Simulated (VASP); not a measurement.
# Na3SeBr (Pm-3m) in VASP: further runs, part 2 of 2

VASP 6.6.1. The steps go on from the part before.

### Step 5. Single point, PBEsol

This run uses another cell than the first one, of 31.75 Å³/atom.

File INCAR:

```
SYSTEM = Na3SeBr
PREC     = Accurate       ! precision mode
ENCUT    = 500            ! plane-wave cutoff, eV
EDIFF    = 1E-6           ! SCF threshold, eV
ISMEAR   = 0              ! smearing method
SIGMA    = 0.02           ! smearing width, eV
LREAL    = .False.        ! projectors in reciprocal space
LASPH    = .True.         ! aspherical terms in the spheres
NELM     = 120            ! most SCF steps
ALGO     = Normal         ! electronic algorithm
ISIF     = 2              ! what is computed and relaxed
LWAVE    = .False.        ! write WAVECAR
LCHARG   = .True.         ! write CHGCAR
GGA      = PS             ! functional
LELF     = .True.         ! ELF
LVHAR    = .True.       
NBANDS   = 25             ! bands
GGA_COMPAT= .False.
```

File KPOINTS:

```
regular mesh
0
Gamma
  4 4 4
  0 0 0
```

File POSCAR:

```
Na3SeBr
1.0
    5.4147165972      0.0000000000      0.0000000000
    0.0000000000      5.4147165972      0.0000000000
    0.0000000000      0.0000000000      5.4147165972
Br Se Na
1 1 3
Direct
    0.0000000000      0.0000000000      0.0000000000
    0.5000000000      0.5000000000      0.5000000000
    0.5000000000      0.5000000000      0.0000000000
    0.0000000000      0.5000000000      0.5000000000
    0.5000000000      0.0000000000      0.5000000000
```

Potentials or basis: VASP PAW PBE potentials, release 64 (Br, Se, Na_pv).

Started as:

```
cat potpaw_PBE.64/Br/POTCAR potpaw_PBE.64/Se/POTCAR potpaw_PBE.64/Na_pv/POTCAR > POTCAR
mpirun -np 1 vasp_std > vasp.out
```

OUTCAR:

```text
SYSTEM = Na3SeBr
   PREC = Accurate
   ENCUT = 500
   EDIFF = 1E-6
   ISMEAR = 0
   LREAL = .False.
   LASPH = .True.
   NELM = 120
   ISIF = 2
   GGA = PS

 ion  position               nearest neighbor table
   1  0.000  0.000  0.000-
   2  0.500  0.500  0.500-   3 2.71   4 2.71   5 2.71   3 2.71   5 2.71   4 2.71
   3  0.500  0.500  0.000-   2 2.71   2 2.71
   4  0.000  0.500  0.500-   2 2.71   2 2.71
   5  0.500  0.000  0.500-   2 2.71   2 2.71

  LATTYP: Found a simple cubic cell.
 ALAT       =     5.4147165972

  Lattice vectors:

 A1 = (   5.4147165972,   0.0000000000,   0.0000000000)
 A2 = (   0.0000000000,   5.4147165972,   0.0000000000)
 A3 = (   0.0000000000,   0.0000000000,   5.4147165972)

Analysis of symmetry for initial positions (statically):
=====================================================================
 Subroutine PRICEL returns:
 Original cell was already a primitive cell.

 Routine SETGRP: Setting up the symmetry group for a
 simple cubic supercell.

 Subroutine GETGRP returns: Found 48 space group operations
 (whereof 48 operations were pure point group operations)
 out of a pool of 48 trial point group operations.

The static configuration has the point symmetry O_h .

Analysis of symmetry for dynamics (positions and initial velocities):
=====================================================================
 Subroutine PRICEL returns:
 Original cell was already a primitive cell.

 Routine SETGRP: Setting up the symmetry group for a
 simple cubic supercell.

 Subroutine GETGRP returns: Found 48 space group operations
 (whereof 48 operations were pure point group operations)
 out of a pool of 48 trial point group operations.

The dynamic configuration has the point symmetry O_h .

 Subroutine INISYM returns: Found 48 space group operations
 (whereof 48 operations are pure point group operations),
 and found     1 'primitive' translations

----------------------------------------------------------------------------------------

                                     Primitive cell

  volume of cell :     158.7549

  direct lattice vectors                    reciprocal lattice vectors
     5.414716597  0.000000000  0.000000000     0.184681872  0.000000000  0.000000000
     0.000000000  5.414716597  0.000000000     0.000000000  0.184681872  0.000000000
     0.000000000  0.000000000  5.414716597     0.000000000  0.000000000  0.184681872

  length of vectors
     5.414716597  5.414716597  5.414716597     0.184681872  0.184681872  0.184681872

  position of ions in fractional coordinates (direct lattice)
     0.000000000  0.000000000  0.000000000
     0.500000000  0.500000000  0.500000000
     0.500000000  0.500000000  0.000000000
     0.000000000  0.500000000  0.500000000
     0.500000000  0.000000000  0.500000000

  ion indices of the primitive-cell ions
   primitive index   ion index
                 1           1
                 2           2
                 3           3
                 4           4
                 5           5

----------------------------------------------------------------------------------------

 KPOINTS: regular mesh

[... 24 lines left out ...]
  0.000000  0.000000  0.000000      1.000000
  0.250000  0.000000  0.000000      6.000000
  0.500000  0.000000  0.000000      3.000000
  0.250000  0.250000  0.000000     12.000000
  0.500000  0.250000  0.000000     12.000000
  0.500000  0.500000  0.000000      3.000000
  0.250000  0.250000  0.250000      8.000000
  0.500000  0.250000  0.250000     12.000000
  0.500000  0.500000  0.250000      6.000000
  0.500000  0.500000  0.500000      1.000000
   k-points           NKPTS =     10   k-points in BZ     NKDIM =     10   number of bands    NBANDS=     25
   number of dos      NEDOS =    301   number of ions     NIONS =      5
   total plane-waves  NPLWV =  64000
   dimension x,y,z NGX =    40 NGY =   40 NGZ =   40
   dimension x,y,z NGXF=    80 NGYF=   80 NGZF=   80
   ions per type =               1   1   3
   NGX,Y,Z   is equivalent  to a cutoff of  12.28, 12.28, 12.28 a.u.
   NGXF,Y,Z  is equivalent  to a cutoff of  24.56, 24.56, 24.56 a.u.
 SYSTEM =  Na3SeBr
   PREC   = accura    normal or accurate (medium, high low for compatibility)
   ISTART =      0    job   : 0-new  1-cont  2-samecut
   ICHARG =      2    charge: 1-file 2-atom 10-const
   ISPIN  =      1    spin polarized calculation?
   LNONCOLLINEAR =      F non collinear calculations
   LSORBIT =      F    spin-orbit coupling
   LASPH  =      T    aspherical Exc in radial PAW
   ENCUT  =  500.0 eV  36.75 Ry    6.06 a.u.   9.87  9.87  9.87*2*pi/ulx,y,z
   NELM   =    120;   NELMIN=  2; NELMDL= -5     # of ELM steps
   EDIFF  = 0.1E-05   stopping-criterion for ELM
   LREAL  =      F    real-space projection
   EDIFFG = 0.1E-04   stopping-criterion for IOM
   NSW    =      0    number of steps for IOM
   IBRION =     -1    ionic relax: 0-MD 1-quasi-New 2-CG
   NFREE  =      0    steps in history (QN), initial steepest desc. (CG)
   ISIF   =      2    stress and relaxation
   ISYM   =      2    0-nonsym 1-usesym 2-fastsym
   POTIM  = 0.5000    time-step for ionic-motion
   TEBEG  =    0.0;   TEEND  =   0.0 temperature during run
   PSTRESS=    0.0 pullay stress
   NELECT =      34.0000    total number of electrons
   NUPDOWN=      -1.0000    fix difference up-down
   EMIN   =  10.00;   EMAX   =-10.00  energy-range for DOS
   EFERMI =   0.00;   METHOD = LEGACY
   ISMEAR =     0;   SIGMA  =   0.02  broadening in eV -4-tet -1-fermi 0-gaus
   EFERMI_NEDOS =   21; number of points for ismear=-14 and -15
   IALGO  =     38    algorithm
   IMIX   =      4    mixing-type and parameters
     AMIX     =   0.40;   BMIX     =  1.00
     AMIX_MAG =   1.60;   BMIX_MAG =  1.00
  volume/ion in A,a.u.               =      31.75       214.27
  Fermi-wavevector in a.u.,A,eV,Ry     =   0.979472  1.850934 13.052962  0.959366
  Thomas-Fermi vector in A             =   2.110328
   LORBIT       =      0    0 simple, 1 ext, 2 COOP (PROOUT), +10 PAW based schemes
   GGA     = PS    functional components
   LHFCALC =     F    Hartree Fock is set to
   AEXX    =    0.0000 exact exchange contribution
   IVDW    =     0    specifies the selected vdW correction
   LEPSILON=     F    determine dielectric tensor
   LRPA    =     F    only Hartree local field effects (RPA)
 non-spin polarized calculation
 Gauss-broadening in eV      SIGMA  =   0.02
  energy-cutoff  :      500.00
  volume of cell :      158.75
 maximum number of plane-waves:      4068
 NGX is ok and might be reduce to    40
   NGX = 19   NGY = 19   NGZ = 19

 number of electron      33.9999957 magnetization

 Free energy of the ion-electron system (eV)
  ---------------------------------------------------
  ext. energy  EPLUGINS =         0.00000000
  ---------------------------------------------------
  free energy    TOTEN  =       -15.31392709 eV

  energy without entropy =      -15.31392709  energy(sigma->0) =      -15.31392709

 E-fermi :  -0.9533     XC(G=0):  -7.1148

 val. band max:       -1.1068582846   @ k =   0.0000   0.0000   0.0000
 cond. band min:       1.1987606491   @ k =   0.0000   0.0000   0.0000
 fundamental gap:      2.3056189337
 Fermi energy:        -0.9532689716

 k-point     1 :       0.0000    0.0000    0.0000
  band No.  band energies     occupation
      1     -23.4295      2.00000
      2     -23.4295      2.00000
      3     -23.4295      2.00000
      4     -23.4249      2.00000
      5     -23.4249      2.00000
      6     -23.4249      2.00000
[... 269 lines left out ...]
     24       6.7545      0.00000
     25       7.1292      0.00000

------------------------ aborting loop because EDIFF is reached ----------------------------------------

  FORCE on cell =-STRESS in cart. coord.  units (eV):
  Direction    XX          YY          ZZ          XY          YZ          ZX
  --------------------------------------------------------------------------------------
  -------------------------------------------------------------------------------------
  Total       -0.1794454     -0.1794454     -0.1794454     -0.0000000     -0.0000000      0.0000000
  in kB       -1.8109886     -1.8109886     -1.8109886     -0.0000000     -0.0000000      0.0000000
  external PRESSURE =      -1.8109886 kB  Pullay stress =       0.0000000 kB

 VOLUME and BASIS-vectors are now :
 -----------------------------------------------------------------------------
  energy-cutoff  :      500.00
  volume of cell :      158.75
      direct lattice vectors                 reciprocal lattice vectors
     5.414716597  0.000000000  0.000000000     0.184681872  0.000000000  0.000000000
     0.000000000  5.414716597  0.000000000     0.000000000  0.184681872  0.000000000
     0.000000000  0.000000000  5.414716597     0.000000000  0.000000000  0.184681872

 POSITION                                       TOTAL-FORCE (eV/Angst)
 -----------------------------------------------------------------------------------
      0.00000      0.00000      0.00000         0.000000      0.000000      0.000000
      2.70736      2.70736      2.70736         0.000000      0.000000      0.000000
      2.70736      2.70736      0.00000         0.000000      0.000000      0.000000
      0.00000      2.70736      2.70736         0.000000      0.000000      0.000000
      2.70736      0.00000      2.70736         0.000000      0.000000      0.000000
 -----------------------------------------------------------------------------------
    total drift:                               -0.000000      0.000000     -0.000000

  FREE ENERGIE OF THE ION-ELECTRON SYSTEM (eV)
  ---------------------------------------------------
  free  energy   TOTEN  =       -15.3139270919 eV

  energy  without entropy=      -15.3139270919  energy(sigma->0) =      -15.31392709
```

Wall time 63 s (1 thread of Intel Xeon 8259CL, shared host); peak memory 0.24 GiB.

What came out:

| Property | Result |
| --- | --- |
| Free energy | -15.3139 eV |
| Pressure | -0.2 GPa |
| Band gap on the k mesh | 2.31 eV |

Levels at points of the mesh, in eV from the valence-band top:
```
           k point  band 15  band 16  band 17  band 18  band 19  band 20
(0.00, 0.00, 0.00)     0.00     0.00     0.00     2.31     4.95     4.95
(0.50, 0.00, 0.00)    -0.87    -0.20    -0.20     4.58     4.68     5.99
(0.50, 0.50, 0.00)    -0.20    -0.20    -0.15     4.09     4.61     6.29
(0.50, 0.50, 0.50)    -0.72    -0.72    -0.72     5.70     5.70     5.70
```

Caveat: the PAW data sets were made with another functional, which shifts forces and pressure a little.

### Step 6. Summary

| cell | k mesh | gap on the mesh (eV) | pressure (GPa) |
| --- | --- | --- | --- |
| a = 5.361 Å, 5 atoms | 4 × 4 × 4 | 2.34 | 0.4 |
| a = 5.388 Å, 5 atoms | 5 × 5 × 5 | 2.32 | 0.1 |
| a = 5.388 Å, 5 atoms | 4 × 4 × 4 | 2.32 | 0.1 |
| a = 5.415 Å, 5 atoms | 4 × 4 × 4 | 2.31 | -0.2 |

Alike in all rows: task single point; level PBEsol; potentials or basis VASP PAW PBE potentials, release 64 (Br, Se, Na_pv); no spin polarisation; cutoff (eV) 500; smearing gaussian 0.02 eV.

Caveats: the PAW data sets were made with another functional, which shifts forces and pressure a little.

Total energies depend on the potentials used, so only differences within one code and one set of settings carry meaning.
